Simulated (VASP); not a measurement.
```xyz
2
Lattice="2.8155 0.0000 0.0000 0.0000 2.9265 0.0000 0.0000 0.0000 2.8308" Properties=species:S:1:pos:R:3 pbc="T T T"
Cr     0.0000     0.0000     0.0000
Cr     1.4346     1.4632     1.4154
```
Starting moments (μB, in the order of the record's atoms Cr Cr): 1.5 -1.5.

The base run (VASP): PBE GGA, plane waves, VASP's PBE PAW potentials (set 64). Settings: EDIFF = 1E-6 (in eV), 400 eV cut-off, 12×11×12 Γ-centred mesh, first-order Methfessel-Paxton smearing of 0.10 eV, potentials Cr_pv.

One setting is varied; ΔE counts from the base run. The base run took about 3 core-minutes. Times come from single runs on busy shared machines, so they are rough: good to a factor of about 2.

```tsv
setting	cost over the base run	electronic steps	ΔE (meV/atom)
EDIFF = 1E-2	about 1/2	8	-1.7
EDIFF = 1E-3	within a factor of 2	10	0.3
EDIFF = 1E-4	within a factor of 2	13	0.0
base run	reference	16	0.0
EDIFF = 1E-5	within a factor of 2	16	0.0
EDIFF = 1E-8	within a factor of 2	20	0.0
```

Left out are runs that failed, have no time on record or changed the cell.

The compound is Cr in the bcc, AFM order structure. The cell was not relaxed at this level, it is distorted from the ideal structure.
